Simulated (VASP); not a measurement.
OSZICAR of a VASP run on Au$_{36}$Mo$_{7}$S$_{14}$:

File OSZICAR:
```
       N       E                     dE             d eps       ncg     rms          rms(c)
DAV:   1    -0.262410274247E+03   -0.26241E+03   -0.79820E-04  3446   0.257E-01    0.104E-01
DAV:   2    -0.262418878728E+03   -0.86045E-02   -0.13042E-02  3815   0.112E+00    0.375E-01
DAV:   3    -0.262409375031E+03    0.95037E-02   -0.66521E-03  3927   0.835E-01    0.231E-02
DAV:   4    -0.262409409540E+03   -0.34510E-04   -0.30641E-04  2751   0.248E-02    0.111E-02
DAV:   5    -0.262409407088E+03    0.24526E-05   -0.10436E-05  2888   0.113E-02    0.456E-03
DAV:   6    -0.262409406634E+03    0.45391E-06   -0.25323E-06  1856   0.655E-03
   1 F= -.29097150E+03 E0= -.29096276E+03  d E =-.262231E-01
```

Q: Which electronic solver shows in the log?

A: It is blocked Davidson (ALGO = Normal, or the opening steps of other solvers). The INCAR had ALGO = Normal.

Q: Can the final energy be trusted as converged?

A: The run converged. It stopped with EDIFF = 1E-6, NELM = 100 (PBE GGA with D3 dispersion (Becke-Johnson damping), plane waves, VASP's PBE PAW potentials (set 64)).

The cell is a stack of two materials on one in-plane lattice.
